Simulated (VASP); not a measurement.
# Li2MnP2 (a cell with a defect) in VASP: further runs

One crystal, Li2MnP2 (a cell with a defect), is run at these levels: PBEsol+U; tasks: single point.

Everything below comes from runs of VASP 6.6.1. Logs are shortened: lines on timing, memory, paths and dates and some standing lists are left out, and cuts for length are marked.

## 1. Starting point

The cell holds a defect, 5 atoms: a = 4.195 Å, b = 4.017 Å, c = 5.878 Å, α = 94.51°, β = 93.55°, γ = 91.15°.

The cell was built by a generator and needn't be a form met in nature.

## 2. Single point, PBEsol+U, collinear spin, typed start

Contents of INCAR:

```
SYSTEM = Li2MnP2
ALGO = Normal
EDIFF = 1E-7
ENCUT = 520
GGA = PS
ISIF = 2
ISMEAR = -1
ISPIN = 2
LASPH = .TRUE.
LCHARG = .FALSE.
LDAU = .TRUE.
LDAUJ = 0 0 0
LDAUL = 2 -1 -1
LDAUPRINT = 1
LDAUTYPE = 2
LDAUU = 4.22 0 0
LMAXMIX = 4
LORBIT = 11
LREAL = .FALSE.
LWAVE = .FALSE.
MAGMOM = -4 0.5 0.3 0 0
NBANDS = 26
NELM = 150
PREC = Accurate
SIGMA = 0.1
```

Contents of KPOINTS:

```
Automatic mesh
0
Gamma
  4 5 3
  0 0.5 0.5
```

Contents of POSCAR:

```
Li2MnP2
1.0
    4.1924150000     -0.0436130000     -0.1290400000
   -0.0436130000      4.0132930000     -0.1599910000
   -0.1859890000     -0.2305990000      5.8708820000
Mn P Li
1 2 2
Direct
    0.5121610000      0.4693650000      0.0395040000
    0.9597480000      0.4615260000      0.7670510000
    0.4931320000      0.0016790000      0.2516530000
    0.0142540000      0.9352360000      0.5099100000
    0.4807670000      0.5074210000      0.4781340000
```

Potentials or basis: VASP PAW PBE potentials, release 64 (Mn_pv, P, Li_sv).

Launch:

```
$ cat potpaw_PBE.64/Mn_pv/POTCAR potpaw_PBE.64/P/POTCAR potpaw_PBE.64/Li_sv/POTCAR > POTCAR
$ mpirun -np 1 vasp_std > vasp.out
```

OUTCAR:

```text
SYSTEM = Li2MnP2
   EDIFF = 1E-7
   ENCUT = 520
   GGA = PS
   ISIF = 2
   ISMEAR = -1
   ISPIN = 2
   LASPH = .TRUE.
   LORBIT = 11
   LREAL = .FALSE.
   NELM = 150
   PREC = Accurate

 ion  position               nearest neighbor table
   1  0.512  0.469  0.040-   3 2.34   3 2.39   2 2.54   5 2.58   2 2.73
   2  0.960  0.462  0.767-   4 2.52   4 2.54   1 2.54   5 2.57   1 2.73
   3  0.493  0.002  0.252-   1 2.34   5 2.34   1 2.39   5 2.48   4 2.61   4 2.61
   4  0.014  0.935  0.510-   2 2.52   2 2.54   3 2.61   3 2.61
   5  0.481  0.507  0.478-   3 2.34   3 2.48   2 2.57   1 2.58

  LATTYP: Found a triclinic cell.
 ALAT       =     6.8538869986
 B/A-ratio  =     0.5860495739
 C/A-ratio  =     0.6120070484
 COS(alpha) =     0.0200152923
 COS(beta)  =     0.0648531225
 COS(gamma) =     0.5186093469

  Lattice vectors:

 A1 = (  -0.2296020000,   3.7826940000,   5.7108910000)
 A2 = (  -0.0436130000,   4.0132930000,  -0.1599910000)
 A3 = (  -4.1924150000,   0.0436130000,   0.1290400000)

Analysis of symmetry for initial positions (statically):
=====================================================================
 Subroutine PRICEL returns:
 Original cell was already a primitive cell.

 Routine SETGRP: Setting up the symmetry group for a
 triclinic supercell.

 Subroutine GETGRP returns: Found  1 space group operations
 (whereof  1 operations were pure point group operations)
 out of a pool of  2 trial point group operations.

The static configuration has the point symmetry C_1 .

Analysis of symmetry for dynamics (positions and initial velocities):
=====================================================================
 Subroutine PRICEL returns:
 Original cell was already a primitive cell.

 Routine SETGRP: Setting up the symmetry group for a
 triclinic supercell.

 Subroutine GETGRP returns: Found  1 space group operations
 (whereof  1 operations were pure point group operations)
 out of a pool of  2 trial point group operations.

The dynamic configuration has the point symmetry C_1 .

Analysis of structural, dynamic, and magnetic symmetry:
=====================================================================
 Subroutine PRICEL returns:
 Original cell was already a primitive cell.

 Routine SETGRP: Setting up the symmetry group for a
 triclinic supercell.

 Subroutine GETGRP returns: Found  1 space group operations
 (whereof  1 operations were pure point group operations)
 out of a pool of  2 trial point group operations.

The overall configuration has the point symmetry C_1 .

 Subroutine INISYM returns: Found  1 space group operations
 (whereof  1 operations are pure point group operations),
 and found     1 'primitive' translations

----------------------------------------------------------------------------------------

                                     Primitive cell

  volume of cell :      98.5151

  direct lattice vectors                    reciprocal lattice vectors
     4.192415000 -0.043613000 -0.129040000     0.238792536  0.002901111  0.007678877
    -0.043613000  4.013293000 -0.159991000     0.002901111  0.249597962  0.009895722
    -0.185989000 -0.230599000  5.870882000     0.005327639  0.006865712  0.170770611

  length of vectors
     4.194627152  4.016717555  5.878352088     0.238933582  0.249810897  0.170991589

  position of ions in fractional coordinates (direct lattice)
     0.512161000  0.469365000  0.039504000
     0.959748000  0.461526000  0.767051000
     0.493132000  0.001679000  0.251653000
     0.014254000  0.935236000  0.509910000
     0.480767000  0.507421000  0.478134000

  ion indices of the primitive-cell ions
   primitive index   ion index
                 1           1
                 2           2
                 3           3
                 4           4
                 5           5

----------------------------------------------------------------------------------------

 KPOINTS: Automatic mesh

Automatic generation of k-mesh.
 Grid dimensions read from file:
 generate k-points for:    4    5    3

 Generating k-lattice:

  Cartesian coordinates                     Fractional coordinates (reciprocal lattice)
     0.059698134  0.000725278  0.001919719     0.250000000  0.000000000 -0.000000000
     0.000580222  0.049919592  0.001979144    -0.000000000  0.200000000 -0.000000000
     0.001775880  0.002288571  0.056923537     0.000000000 -0.000000000  0.333333333

  Length of vectors
     0.059733396  0.049962179  0.056997196

  Shift w.r.t. Gamma in fractional coordinates (k-lattice)
     0.000000000  0.500000000  0.500000000

 Subroutine IBZKPT returns following result:
 ===========================================

 Found     31 irreducible k-points:

 Following reciprocal coordinates:
            Coordinates               Weight
  0.000000  0.100000  0.166667      2.000000
  0.250000  0.100000  0.166667      2.000000
  0.500000  0.100000  0.166667      2.000000
 -0.250000  0.100000  0.166667      2.000000
 -0.000000  0.300000  0.166667      2.000000
  0.250000  0.300000  0.166667      2.000000
[... 16 lines left out ...]
  0.500000  0.100000  0.500000      2.000000
 -0.250000  0.100000  0.500000      2.000000
 [... further k-points ...]
   k-points           NKPTS =     31   k-points in BZ     NKDIM =     31   number of bands    NBANDS=     26
   number of dos      NEDOS =    301   number of ions     NIONS =      5
   total plane-waves  NPLWV =  46080
   dimension x,y,z NGX =    32 NGY =   30 NGZ =   48
   dimension x,y,z NGXF=    64 NGYF=   60 NGZF=   96
   ions per type =               1   2   2
   NGX,Y,Z   is equivalent  to a cutoff of  12.68, 12.42, 13.57 a.u.
   NGXF,Y,Z  is equivalent  to a cutoff of  25.37, 24.83, 27.15 a.u.
 SYSTEM =  Li2MnP2
   PREC   = accura    normal or accurate (medium, high low for compatibility)
   ISTART =      0    job   : 0-new  1-cont  2-samecut
   ICHARG =      2    charge: 1-file 2-atom 10-const
   ISPIN  =      2    spin polarized calculation?
   LNONCOLLINEAR =      F non collinear calculations
   LSORBIT =      F    spin-orbit coupling
   LASPH  =      T    aspherical Exc in radial PAW
   ENCUT  =  520.0 eV  38.22 Ry    6.18 a.u.   7.80  7.47 10.93*2*pi/ulx,y,z
   NELM   =    150;   NELMIN=  2; NELMDL= -5     # of ELM steps
   EDIFF  = 0.1E-06   stopping-criterion for ELM
   LREAL  =      F    real-space projection
   EDIFFG = 0.1E-05   stopping-criterion for IOM
   NSW    =      0    number of steps for IOM
   IBRION =     -1    ionic relax: 0-MD 1-quasi-New 2-CG
   NFREE  =      0    steps in history (QN), initial steepest desc. (CG)
   ISIF   =      2    stress and relaxation
   ISYM   =      2    0-nonsym 1-usesym 2-fastsym
   POTIM  = 0.5000    time-step for ionic-motion
   TEBEG  =    0.0;   TEEND  =   0.0 temperature during run
   PSTRESS=    0.0 pullay stress
   NELECT =      29.0000    total number of electrons
   NUPDOWN=      -1.0000    fix difference up-down
   EMIN   =  10.00;   EMAX   =-10.00  energy-range for DOS
   EFERMI =   0.00;   METHOD = LEGACY
   ISMEAR =    -1;   SIGMA  =   0.10  broadening in eV -4-tet -1-fermi 0-gaus
   EFERMI_NEDOS =   21; number of points for ismear=-14 and -15
   IALGO  =     38    algorithm
   IMIX   =      4    mixing-type and parameters
     AMIX     =   0.40;   BMIX     =  1.00
     AMIX_MAG =   1.60;   BMIX_MAG =  1.00
  volume/ion in A,a.u.               =      19.70       132.96
  Fermi-wavevector in a.u.,A,eV,Ry     =   1.089030  2.057968 16.136325  1.185986
  Thomas-Fermi vector in A             =   2.225224
   LORBIT       =     11    0 simple, 1 ext, 2 COOP (PROOUT), +10 PAW based schemes
 LDA+U is selected, type is set to LDAUTYPE =  2
   angular momentum for each species LDAUL =     2   -1   -1
   U (eV)           for each species LDAUU =   4.2  0.0  0.0
   J (eV)           for each species LDAUJ =   0.0  0.0  0.0
   GGA     = PS    functional components
   LHFCALC =     F    Hartree Fock is set to
   AEXX    =    0.0000 exact exchange contribution
   IVDW    =     0    specifies the selected vdW correction
   LEPSILON=     F    determine dielectric tensor
   LRPA    =     F    only Hartree local field effects (RPA)
 spin polarized calculation
  energy-cutoff  :      520.00
  volume of cell :       98.52
 maximum number of plane-waves:      2670
   NGX = 15   NGY = 15   NGZ = 21

atom =   1  type =  1  l = 2

 onsite density matrix

spin component  1

  0.0394 -0.0084  0.0012 -0.0023  0.0011
 -0.0084  0.0914 -0.0056 -0.0007  0.0009
  0.0012 -0.0056  0.0385 -0.0066  0.0181
 -0.0023 -0.0007 -0.0066  0.0769 -0.0043
  0.0011  0.0009  0.0181 -0.0043  0.0919

spin component  2

  0.9171  0.0036 -0.0001  0.0011 -0.0005
  0.0036  0.9070  0.0016  0.0013 -0.0004
 -0.0001  0.0016  0.9151  0.0030 -0.0114
  0.0011  0.0013  0.0030  0.9008  0.0041
 -0.0005 -0.0004 -0.0114  0.0041  0.8954

 occupancies and eigenvectors

  o =  0.0318  v = -0.0430 -0.1010 -0.9469 -0.1160  0.2792  0.0000  0.0000  0.0000  0.0000  0.0000      0.0000  0.0000  0.0000  0.0000  0.0000  0.0000  0.0000  0.0000  0.0000  0.0000
  o =  0.0380  v =  0.9855  0.1485 -0.0658  0.0490  0.0029  0.0000  0.0000  0.0000  0.0000  0.0000      0.0000  0.0000  0.0000  0.0000  0.0000  0.0000  0.0000  0.0000  0.0000  0.0000
  o =  0.0759  v =  0.0490  0.0083  0.0285 -0.9553 -0.2899  0.0000  0.0000  0.0000  0.0000  0.0000      0.0000  0.0000  0.0000  0.0000  0.0000  0.0000  0.0000  0.0000  0.0000  0.0000
  o =  0.0930  v =  0.1469 -0.9714  0.0390  0.0532 -0.1745  0.0000  0.0000  0.0000  0.0000  0.0000      0.0000  0.0000  0.0000  0.0000  0.0000  0.0000  0.0000  0.0000  0.0000  0.0000
  o =  0.0993  v =  0.0545 -0.1550  0.3111 -0.2620  0.8987  0.0000  0.0000  0.0000  0.0000  0.0000      0.0000  0.0000  0.0000  0.0000  0.0000  0.0000  0.0000  0.0000  0.0000  0.0000
  o =  0.8882  v =  0.0000  0.0000  0.0000  0.0000  0.0000  0.0284  0.0019  0.3985 -0.3704  0.8385      0.0000  0.0000  0.0000  0.0000  0.0000  0.0000  0.0000  0.0000  0.0000  0.0000
  o =  0.9024  v =  0.0000  0.0000  0.0000  0.0000  0.0000  0.0093 -0.2654  0.1225  0.8948  0.3373      0.0000  0.0000  0.0000  0.0000  0.0000  0.0000  0.0000  0.0000  0.0000  0.0000
  o =  0.9059  v =  0.0000  0.0000  0.0000  0.0000  0.0000  0.3102 -0.9097  0.0647 -0.2289 -0.1403      0.0000  0.0000  0.0000  0.0000  0.0000  0.0000  0.0000  0.0000  0.0000  0.0000
  o =  0.9182  v =  0.0000  0.0000  0.0000  0.0000  0.0000 -0.9215 -0.2633  0.2544 -0.0598 -0.1155      0.0000  0.0000  0.0000  0.0000  0.0000  0.0000  0.0000  0.0000  0.0000  0.0000
  o =  0.9207  v =  0.0000  0.0000  0.0000  0.0000  0.0000 -0.2320 -0.1811 -0.8702 -0.0782  0.3873      0.0000  0.0000  0.0000  0.0000  0.0000  0.0000  0.0000  0.0000  0.0000  0.0000

 number of electron      28.9999990 magnetization      -3.2020596

 Free energy of the ion-electron system (eV)
  ---------------------------------------------------
  ext. energy  EPLUGINS =         0.00000000
  ---------------------------------------------------
  free energy    TOTEN  =       -23.16670425 eV

  energy without entropy =      -23.09376046  energy(sigma->0) =      -23.13023235

 E-fermi :   2.3508     XC(G=0):  -8.8286

 val. band max:        2.3168111971   @ k =   0.5000   0.1000   0.5000
 cond. band min:       2.3795003330   @ k =   0.5000  -0.1000   0.1667
 fundamental gap:      0.0626891359
 Fermi energy:         2.3507861328

 spin component 1

 k-point     1 :       0.0000    0.1000    0.1667
  band No.  band energies     occupation
      1     -43.2971      1.00000
      2     -43.2888      1.00000
      3     -43.2434      1.00000
      4     -42.2001      1.00000
      5     -42.0759      1.00000
      6      -7.5557      1.00000
[... 18 lines left out ...]
     25      11.7303      0.00000
[... 1347 lines left out ...]
      6      -6.9636      1.00000
[... 18 lines left out ...]
     25      10.0262      0.00000
     26      10.3650      0.00000

 [... further k-points ...]
[... 5 lines left out ...]
  --------------------------------------------------------------------------------------
  -------------------------------------------------------------------------------------
  Total       -3.1846895      0.6620983     -0.7197445     -0.2959830      0.3225412     -0.1268465
  in kB      -51.7934430     10.7678780    -11.7053932     -4.8136499      5.2455722     -2.0629379
  external PRESSURE =     -17.5769861 kB  Pullay stress =       0.0000000 kB

 VOLUME and BASIS-vectors are now :
 -----------------------------------------------------------------------------
  energy-cutoff  :      520.00
  volume of cell :       98.52
      direct lattice vectors                 reciprocal lattice vectors
     4.192415000 -0.043613000 -0.129040000     0.238792536  0.002901111  0.007678877
    -0.043613000  4.013293000 -0.159991000     0.002901111  0.249597962  0.009895722
    -0.185989000 -0.230599000  5.870882000     0.005327639  0.006865712  0.170770611

 POSITION                                       TOTAL-FORCE (eV/Angst)
 -----------------------------------------------------------------------------------
      2.11937      1.85225      0.09074        -0.109260      0.294039     -1.731316
      3.86087      1.63350      4.30558         0.329963      0.100632      0.633008
      2.02054     -0.07280      1.41352        -0.050082     -0.669325      0.257810
     -0.07587      3.63517      2.84215        -0.122600      0.277614     -0.123384
      1.90452      1.90520      2.66385        -0.048022     -0.002960      0.963882
 -----------------------------------------------------------------------------------
    total drift:                               -0.001485     -0.000995     -0.001134

  FREE ENERGIE OF THE ION-ELECTRON SYSTEM (eV)
  ---------------------------------------------------
  free  energy   TOTEN  =       -23.1667042464 eV

  energy  without entropy=      -23.0937604598  energy(sigma->0) =      -23.13023235

 total charge

# of ion       s       p       d       tot
------------------------------------------
    1        0.311   6.234   4.854  11.400
    2        1.057   1.379   0.000   2.436
    3        1.041   1.485   0.000   2.526
    4        2.026   0.063   0.000   2.089
    5        2.028   0.078   0.000   2.106
--------------------------------------------------
tot          6.464   9.238   4.854  20.556

 magnetization (x)

# of ion       s       p       d       tot
------------------------------------------
    1       -0.050  -0.040  -4.188  -4.279
    2        0.009   0.350   0.000   0.359
    3        0.011   0.275   0.000   0.286
    4       -0.001   0.010   0.000   0.009
    5        0.000   0.002   0.000   0.002
--------------------------------------------------
tot         -0.031   0.596  -4.188  -3.623
```

It took 2.7 min on 1 thread of Intel Xeon Platinum 8488C (Sapphire Rapids), shared host; peak memory 0.31 GiB.

What came out:

| Property | Result |
| --- | --- |
| Free energy | -23.1667 eV |
| Largest force | 1.760 eV/Å |
| Band gap on the k mesh | none (metal or under the smearing width) |
| Net moment | -3.20 μB per cell |
| Site moments | Mn -4.28; P +0.36, +0.29; Li +0.01, +0.00 μB |
| Valence electrons inside the program's atomic spheres | Mn 11.40; P 2.44, 2.53; Li 2.09, 2.11 |

Forces in eV/Å, atoms in the order of the input:
```
Mn  -0.109  0.294 -1.731
P    0.330  0.101  0.633
P   -0.050 -0.669  0.258
Li  -0.123  0.278 -0.123
Li  -0.048 -0.003  0.964
```

Eigenvalues of the final occupation matrices:
| site | spin | trace | eigenvalues |
| --- | --- | --- | --- |
| site 1 d | 1 | 0.34 | 0.03 0.04 0.08 0.09 0.10 |
| site 1 d | 2 | 4.54 | 0.89 0.90 0.91 0.92 0.92 |

Caveat: the k mesh is coarse (spacing up to 0.38 Å⁻¹), so the values aren't converged; the cutoff is under 1.25 times the usual one of these potentials, so pressure, stress and relaxed cells hold a basis-set (Pulay) error; the PAW data sets were made with another functional, which shifts forces and pressure a little; the U is typed as a test and isn't derived for this compound.

## 3. Single point, PBEsol+U, collinear spin, typed start

Contents of INCAR:

```
SYSTEM = Li2MnP2
  ALGO = Fast
  EDIFF = 1E-6
  ENCUT = 520
  GGA = PS
  ISIF = 2
  ISMEAR = -1
  ISPIN = 2
  LASPH = .True.
  LCHARG = .True.
  LDAU = .True.
  LDAUJ = 0 0 0
  LDAUL = 2 -1 -1
  LDAUPRINT = 1
  LDAUTYPE = 2
  LDAUU = 8 0 0
  LELF = .True.
  LMAXMIX = 4
  LORBIT = 11
  LREAL = .False.
  LVHAR = .True.
  LWAVE = .False.
  MAGMOM = -4 0.5 0.3 0 0
  NBANDS = 26
  NELM = 150
  PREC = Accurate
  SIGMA = 0.1
```

KPOINTS is that of step 2.

POSCAR is that of step 2.

Potentials or basis: VASP PAW PBE potentials, release 64 (Mn_pv, P, Li_sv).

Launch:

```
$ cat potpaw_PBE.64/Mn_pv/POTCAR potpaw_PBE.64/P/POTCAR potpaw_PBE.64/Li_sv/POTCAR > POTCAR
$ mpirun -np 1 vasp_std > vasp.out
```

Wall time 5.6 min (1 thread of Intel Xeon Platinum 8488C (Sapphire Rapids), shared host); peak memory 0.3 GiB.

Results (log left out):

```yaml
Free_energy: -22.0289 eV
Largest_force: 1.905 eV/Å
Band_gap_on_the_k_mesh: none (metal or under the smearing width)
Net_moment: -3.44 μB per cell
Site_moments: Mn -4.56; P +0.35, +0.29; Li +0.01, +0.00 μB
Valence_electrons_inside_the_program's_atomic_spheres: Mn 11.40; P 2.44, 2.54; Li 2.09, 2.11
```

Forces in eV/Å, atoms in the order of the input:
```
Mn  -0.106  0.284 -1.880
P    0.417  0.150  0.190
P   -0.146 -0.700  0.881
Li  -0.096  0.258 -0.150
Li  -0.070  0.007  0.958
```

Levels at points of the mesh, in eV from the Fermi level:
Spin up:
```csv
k point,band 9,band 10,band 11,band 12,band 13,band 14,band 15,band 16,band 17,band 18
"(0.00, 0.50, 0.50)",-2.93,-0.94,-0.62,-0.31,-0.01,3.75,3.96,4.04,4.42,4.72
"(0.50, 0.50, 0.50)",-2.13,-2.06,-1.75,-1.52,-1.37,3.00,3.45,4.17,4.64,4.94
```
Spin down:
| k point | band 13 | band 14 | band 15 | band 16 | band 17 | band 18 | band 19 | band 20 |
| --- | --- | --- | --- | --- | --- | --- | --- | --- |
| (0.00, 0.50, 0.50) | -4.01 | -2.58 | 0.02 | 0.38 | 0.54 | 0.98 | 3.89 | 4.73 |
| (0.50, 0.50, 0.50) | -3.36 | -1.78 | -1.55 | -1.46 | -0.83 | -0.67 | 4.67 | 5.15 |

Eigenvalues of the final occupation matrices:
| site | spin | trace | eigenvalues |
| --- | --- | --- | --- |
| site 1 d | 1 | 0.19 | 0.02 0.02 0.04 0.06 0.06 |
| site 1 d | 2 | 4.67 | 0.92 0.93 0.94 0.94 0.94 |

Caveat: the k mesh is coarse (spacing up to 0.38 Å⁻¹), so the values aren't converged; the cutoff is under 1.25 times the usual one of these potentials, so pressure, stress and relaxed cells hold a basis-set (Pulay) error; the PAW data sets were made with another functional, which shifts forces and pressure a little; the U is typed as a test and isn't derived for this compound. The state reached can hang on the start; a lower one may exist.
